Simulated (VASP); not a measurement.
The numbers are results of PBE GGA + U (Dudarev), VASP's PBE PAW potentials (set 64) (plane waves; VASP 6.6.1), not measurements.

A VASP calculation is set up with these files.

INCAR:
```
SYSTEM = TiN
PREC = Accurate
ENCUT = 520
EDIFF = 1E-6
NELM = 100
ALGO = Normal
LREAL = .FALSE.
LASPH = .TRUE.
ISMEAR = 1
SIGMA = 0.1
GGA = PE
LMAXMIX = 4
LWAVE = .FALSE.
LCHARG = .FALSE.
ISIF = 2
LDAU = .TRUE.
LDAUTYPE = 2
LDAUL = 2 -1
LDAUU = 3.0 0
LDAUJ = 0 0
LDAUPRINT = 1
LORBIT = 10
```

**KPOINTS**
```
Automatic
0
gamma
13 13 13
0 0 0
```

### POSCAR
```
TiN
2.9981330
  0.0000000000   0.7071067228   0.7071067228
  0.7071067228   0.0000000000   0.7071067228
  0.7071067228   0.7071067228   0.0000000000
Ti N
1 1
Cart
  0.0000000000   0.0000000000   0.0000000000
  0.7071067228   0.7071067228   0.7071067228
```

POTCAR, in this order: Ti_sv N (PBE.64 set). Program: vasp_std.

### Question
What does the run give for the energy per atom (σ→0), pressure, band gap (on the k-mesh)?

### Answer

- energy per atom (σ→0) = -8.640 eV/atom
- band gap (on the k-mesh) = none (metal, semimetal or under 0.01 eV)
- pressure = 11.02 GPa

### OSZICAR
```
...
DAV:   9    -0.172875196425E+02    0.71178E-01   -0.17369E-01  2156   0.664E+00    0.118E+00
DAV:  10    -0.172819797300E+02    0.55399E-02   -0.74345E-02  2192   0.404E+00    0.443E-01
DAV:  11    -0.172806568401E+02    0.13229E-02   -0.66145E-03  2348   0.117E+00    0.114E-01
DAV:  12    -0.172805812623E+02    0.75578E-04   -0.69320E-04  2476   0.426E-01    0.255E-02
DAV:  13    -0.172805843200E+02   -0.30577E-05   -0.10117E-04  2536   0.151E-01    0.186E-02
DAV:  14    -0.172805815828E+02    0.27372E-05   -0.12254E-05  2384   0.548E-02    0.226E-03
DAV:  15    -0.172805815100E+02    0.72770E-07   -0.10406E-06  1472   0.158E-02
   1 F= -.17280582E+02 E0= -.17280522E+02  d E =-.178693E-03
```

The compound is TiN in the rock salt structure. The cell was not relaxed at this level. The run is one of a series of settings (LDAU = .TRUE., LDAUJ = 0 0, LDAUL = 2 -1, LDAUTYPE = 2, LDAUU = 3.0 0 against the base run), some of them coarse on purpose. The electron count is odd and the run is not spin-polarised, which forces a metal.
